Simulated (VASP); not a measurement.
Input:

```
Sn
1.0
   -1.88565     1.88565     1.88565
    1.88565    -1.88565     1.88565
    1.88565     1.88565    -1.88565
Sn
1
Direct
  0.00000   0.00000   0.00000
```

All values below come from r2SCAN meta-GGA with spin-orbit coupling, VASP's PBE PAW potentials (set 64) (plane waves; VASP 6.6.1). Numerical set-up: 400 eV cut-off, 12×12×12 Γ-centred mesh, Gaussian smearing of 0.050 eV, potentials Sn_d.

### Question
The job: Sn (space group Im-3m), 1 atom, r2SCAN+SOC, static run with bands along high-symmetry lines as well, 400 eV, 12×12×12 Γ-centred mesh. Roughly how much core time does it take on a busy server core?

### Answer
About 20 core-minutes (one run on a shared machine, a rough figure). It had 72 irreducible k-points, 22 bands, up to 996 plane-wave coefficients per band (both spinor components counted) and 16 electronic steps.

The structure comes from a computed database's Sn entry (Im-3m); how it stands against other phases isn't given here. It was relaxed first.
